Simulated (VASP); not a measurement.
# MgCdS2 (P1) in VASP: a series of runs, part 2 of 2

VASP 6.6.1. Earlier steps stand in the parts before.

### 5 Single point, r2SCAN

Input file POSCAR:

```
MgCdS2
1.0
    1.8867760225      1.0893306445      6.1682546546
   -1.8867760225      1.0893306445      6.1682546546
    0.0000000000     -2.1786612889      6.1682546546
Mg Cd S
1 1 2
Direct
    1.0001564213     -0.0027543521     -0.0023961325
    0.4978708820      0.4993342248      0.5021882416
    0.2704761517      0.2514118857      0.2450259868
    0.7372736800      0.7510506199      0.7510039661
```

Input file INCAR.step1:

```
  PREC = Accurate
  ENCUT = 750
  ISMEAR = -1
  SIGMA = 0.02
  LREAL = F
  LASPH = T
  NELM = 120
  NBANDS = 29
  GGA = PE
  ALGO = Normal
  EDIFF = 1E-5
  LWAVE = T
  LCHARG = F
  GGA_COMPAT = F
```

Input file INCAR.step2:

```
  PREC = Accurate
  ENCUT = 750
  EDIFF = 1E-6
  ISMEAR = -1
  SIGMA = 0.02
  LREAL = F
  LASPH = T
  NELM = 120
  ALGO = Normal
  ISIF = 2
  LWAVE = F
  LCHARG = F
  METAGGA = R2SCAN
  LMIXTAU = T
  NBANDS = 29
  ISTART = 1
  GGA_COMPAT = F
```

Input file KPOINTS:

```
Automatic mesh
0
Gamma
  4 4 4
```

Potentials or basis: VASP PAW PBE potentials, release 64 (Mg_sv, Cd_sv_GW, S).

Launch:

```console
$ cat potpaw_PBE.64/Mg_sv/POTCAR potpaw_PBE.64/Cd_sv_GW/POTCAR potpaw_PBE.64/S/POTCAR > POTCAR
$ cp INCAR.step1 INCAR
$ mpirun -np 1 vasp_std > vasp.out
$ cp INCAR.step2 INCAR
$ mpirun -np 1 vasp_std > vasp.out
```

OUTCAR:

```text
PREC = Accurate
   ENCUT = 750
   EDIFF = 1E-6
   ISMEAR = -1
   LREAL = F
   LASPH = T
   NELM = 120
   ISIF = 2
   METAGGA = R2SCAN
   ISTART = 1

 ion  position               nearest neighbor table
   1  0.000  0.997  0.998-
   2  0.498  0.499  0.502-   4 2.69   3 2.70   4 2.70   3 2.72   4 2.72
   3  0.270  0.251  0.245-   2 2.70   2 2.72
   4  0.737  0.751  0.751-   2 2.69   2 2.70   2 2.72

  LATTYP: Found a trigonal (rhomboedric) cell.
 ALAT       =     6.5417070017
 COS(alpha) =     0.8336248287

  Lattice vectors:

 A1 = (   1.8867760225,   1.0893306445,   6.1682546546)
 A2 = (  -1.8867760225,   1.0893306445,   6.1682546546)
 A3 = (   0.0000000000,  -2.1786612889,   6.1682546546)

Analysis of symmetry for initial positions (statically):
=====================================================================
 Subroutine PRICEL returns:
 Original cell was already a primitive cell.

 Routine SETGRP: Setting up the symmetry group for a
 trigonal (rhombohedral) supercell.

 Subroutine GETGRP returns: Found  1 space group operations
 (whereof  1 operations were pure point group operations)
 out of a pool of 12 trial point group operations.

The static configuration has the point symmetry C_1 .

Analysis of symmetry for dynamics (positions and initial velocities):
=====================================================================
 Subroutine PRICEL returns:
 Original cell was already a primitive cell.

 Routine SETGRP: Setting up the symmetry group for a
 trigonal (rhombohedral) supercell.

 Subroutine GETGRP returns: Found  1 space group operations
 (whereof  1 operations were pure point group operations)
 out of a pool of 12 trial point group operations.

The dynamic configuration has the point symmetry C_1 .

 Subroutine INISYM returns: Found  1 space group operations
[... 116 lines left out ...]
   ISMEAR =    -1;   SIGMA  =   0.02  broadening in eV -4-tet -1-fermi 0-gaus
   EFERMI_NEDOS =   21; number of points for ismear=-14 and -15
   IALGO  =     38    algorithm
   IMIX   =      4    mixing-type and parameters
     AMIX     =   0.40;   BMIX     =  1.00
     AMIX_MAG =   1.60;   BMIX_MAG =  1.00
  volume/ion in A,a.u.               =      19.02       128.33
  Fermi-wavevector in a.u.,A,eV,Ry     =   1.343054  2.538004 24.542098  1.803793
  Thomas-Fermi vector in A             =   2.471158
   LORBIT       =      0    0 simple, 1 ext, 2 COOP (PROOUT), +10 PAW based schemes
   METAGGA = R2SCAN    functional components
   LHFCALC =     F    Hartree Fock is set to
   AEXX    =    0.0000 exact exchange contribution
   IVDW    =     0    specifies the selected vdW correction
   LEPSILON=     F    determine dielectric tensor
   LRPA    =     F    only Hartree local field effects (RPA)
 non-spin polarized calculation
  energy-cutoff  :      750.00
  volume of cell :       76.07
 maximum number of plane-waves:      3586
 NGX is ok and might be reduce to    60
   NGX = 29   NGY = 29   NGZ = 29

 number of electron      41.9999999 magnetization

 Free energy of the ion-electron system (eV)
  ---------------------------------------------------
  ext. energy  EPLUGINS =         0.00000000
  ---------------------------------------------------
  free energy    TOTEN  =       -45.01771804 eV

  energy without entropy =      -45.01771804  energy(sigma->0) =      -45.01771804

 E-fermi :   4.5149     XC(G=0): -10.7447

 val. band max:        4.0590562451   @ k =   0.5000   0.5000   0.5000
 cond. band min:       5.9475478699   @ k =   0.5000   0.5000   0.0000
 fundamental gap:      1.8884916249
 Fermi energy:         4.5148607511

 k-point     1 :       0.0000    0.0000    0.0000
  band No.  band energies     occupation
      1    -100.2667      2.00000
      2     -73.7962      2.00000
      3     -60.4422      2.00000
      4     -60.4339      2.00000
      5     -60.4286      2.00000
      6     -38.9183      2.00000
[... 757 lines left out ...]
     28      12.7942      0.00000
     29      14.4033      0.00000

 [... further k-points ...]

------------------------ aborting loop because EDIFF is reached ----------------------------------------

  FORCE on cell =-STRESS in cart. coord.  units (eV):
  Direction    XX          YY          ZZ          XY          YZ          ZX
  --------------------------------------------------------------------------------------
  -------------------------------------------------------------------------------------
  Total        0.0623489      0.0517709     -0.1321917      0.0042453      0.0883276      0.1028401
  in kB        1.3132448      1.0904431     -2.7843323      0.0894179      1.8604301      2.1661053
  external PRESSURE =      -0.1268815 kB  Pullay stress =       0.0000000 kB

 VOLUME and BASIS-vectors are now :
 -----------------------------------------------------------------------------
  energy-cutoff  :      750.00
  volume of cell :       76.07
      direct lattice vectors                 reciprocal lattice vectors
     1.886776023  1.089330644  6.168254655     0.265002308  0.152999154  0.054040138
    -1.886776023  1.089330644  6.168254655    -0.265002308  0.152999154  0.054040138
     0.000000000 -2.178661289  6.168254655     0.000000000 -0.305998307  0.054040138

 POSITION                                       TOTAL-FORCE (eV/Angst)
 -----------------------------------------------------------------------------------
     -1.88128     -1.08694     12.30570         0.013104      0.025237      0.198722
     -0.00276     -0.00781      9.24864         0.005488      0.032034     -0.056016
      0.03597      0.03468      4.73052        -0.078982     -0.084907     -0.154814
     -0.02599     -0.01491     13.81275         0.060390      0.027636      0.012108
 -----------------------------------------------------------------------------------
    total drift:                               -0.006356     -0.003715     -0.018097

  FREE ENERGIE OF THE ION-ELECTRON SYSTEM (eV)
  ---------------------------------------------------
  free  energy   TOTEN  =       -45.0177180365 eV

  energy  without entropy=      -45.0177180365  energy(sigma->0) =      -45.01771804
```

Wall time 23 min (1 thread of Intel Xeon Platinum 8259CL at 2.50GHz (Skylake/Cascade Lake), shared host); peak memory 0.66 GiB.

Results:

```yaml
Free_energy: -45.0177 eV
Pressure: 0.0 GPa
Largest_force: 0.201 eV/Å
Band_gap_on_the_k_mesh: 1.89 eV (least direct gap 2.14 eV)
```

Forces in eV/Å, atoms in the order of the input:
```
Mg   0.013  0.025  0.199
Cd   0.005  0.032 -0.056
S   -0.079 -0.085 -0.155
S    0.060  0.028  0.012
```

Stress tensor (GPa, compression positive):
```
 0.13  0.01  0.22
 0.01  0.11  0.19
 0.22  0.19 -0.28
```

Levels at points of the mesh, in eV from the valence-band top:
| k point | band 19 | band 20 | band 21 | band 22 | band 23 | band 24 |
| --- | --- | --- | --- | --- | --- | --- |
| (0.00, 0.00, 0.00) | -0.44 | -0.36 | -0.34 | 2.83 | 4.58 | 6.94 |
| (0.50, 0.00, 0.00) | -1.97 | -1.45 | -1.07 | 3.56 | 4.50 | 6.48 |
| (0.00, 0.50, 0.00) | -1.83 | -1.45 | -1.10 | 3.56 | 4.48 | 6.79 |
| (0.00, 0.00, 0.50) | -1.80 | -1.46 | -1.10 | 3.56 | 4.47 | 6.85 |
| (0.50, 0.50, 0.00) | -1.98 | -0.37 | -0.25 | 1.89 | 4.50 | 5.62 |
| (0.50, 0.00, 0.50) | -1.98 | -0.36 | -0.25 | 1.89 | 4.49 | 5.63 |
| (0.00, 0.50, 0.50) | -2.00 | -0.31 | -0.30 | 1.93 | 4.48 | 5.64 |
| (0.50, 0.50, 0.50) | -0.77 | -0.13 | 0.00 | 4.64 | 4.92 | 7.49 |

Caveat: the k points lie up to 0.49 Å⁻¹ apart; the atoms stand as in a frame of molecular dynamics; the PAW data sets were made with another functional, which shifts forces and pressure a little. A k mesh can miss the band edges.

### 6 Summary

```csv
cell,cutoff (eV),mended,gap on the mesh (eV),pressure (GPa),largest force (eV/Å)
"as given, atomic positions A",580,-,1.93,-0.4,0.09
"as given, atomic positions B",580,-,1.89,-0.3,0.22
"as given, atomic positions A",750,yes,1.93,-0.1,0.13
"as given, atomic positions B",750,yes,1.89,0.0,0.20
```

Alike in all rows: task single point; level r2SCAN; potentials or basis VASP PAW PBE potentials, release 64 (Mg_sv, Cd_sv_GW, S); no spin polarisation; k mesh 4 × 4 × 4; smearing fermi-dirac 0.02 eV.

Caveats: all runs use coarse meshes; the atoms stand as in a frame of molecular dynamics; the PAW data sets were made with another functional, which shifts forces and pressure a little; the cutoff is under 1.25 times the usual one of these potentials, so pressure, stress and relaxed cells hold a basis-set (Pulay) error (at least some runs).

Total energies depend on the potentials used, so only differences within one code and one set of settings carry meaning.
